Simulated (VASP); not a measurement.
OSZICAR of a VASP run on ZnGeP₂ (chalcopyrite):

OSZICAR:
```
       N       E                     dE             d eps       ncg     rms          rms(c)
DAV:   1     0.580798718120E+03    0.58080E+03   -0.18110E+04 38789   0.898E+02
DAV:   2     0.734184650413E+02   -0.50738E+03   -0.43014E+03 26316   0.298E+02
DAV:   3    -0.341669329770E+02   -0.10759E+03   -0.10374E+03 29894   0.758E+01
DAV:   4    -0.389925902810E+02   -0.48257E+01   -0.47996E+01 30310   0.175E+01
DAV:   5    -0.390451852414E+02   -0.52595E-01   -0.52583E-01 30536   0.192E+00    0.108E+01
DAV:   6    -0.379526563496E+02    0.10925E+01   -0.78471E-01 36792   0.135E+01    0.765E+00
DAV:   7    -0.377892201446E+02    0.16344E+00   -0.26769E-01 38040   0.315E+00    0.333E+00
DAV:   8    -0.377549866397E+02    0.34234E-01   -0.60649E-02 32808   0.134E+00    0.614E-01
DAV:   9    -0.377555184608E+02   -0.53182E-03   -0.15631E-02 30400   0.273E-01    0.178E-01
DAV:  10    -0.377556502597E+02   -0.13180E-03   -0.50479E-04 33584   0.825E-02    0.810E-02
DAV:  11    -0.377557173847E+02   -0.67125E-04   -0.74630E-05 36352   0.292E-02    0.335E-02
DAV:  12    -0.377557548253E+02   -0.37441E-04   -0.23818E-05 28896   0.135E-02    0.110E-02
DAV:  13    -0.377557548704E+02   -0.45102E-07   -0.66320E-07 31144   0.422E-03
   1 F= -.37755755E+02 E0= -.37755755E+02  d E =-.191392E-15
 imaginary and real dielectric function
```

**Question.** Which electronic solver shows in the log?

**Answer.** It is blocked Davidson (ALGO = Normal, or the opening steps of other solvers). The INCAR had ALGO = Normal.

**Question.** Can the final energy be trusted as converged?

**Answer.** The run converged. It stopped with EDIFF = 1E-7, NELM = 100 (PBEsol GGA, plane waves, VASP's PBE PAW potentials (set 64)). The dielectric response may not be converged in the k-mesh; for small gaps it tends to come out too large.

The compound is ZnGeP2 in the chalcopyrite structure. It was relaxed first.
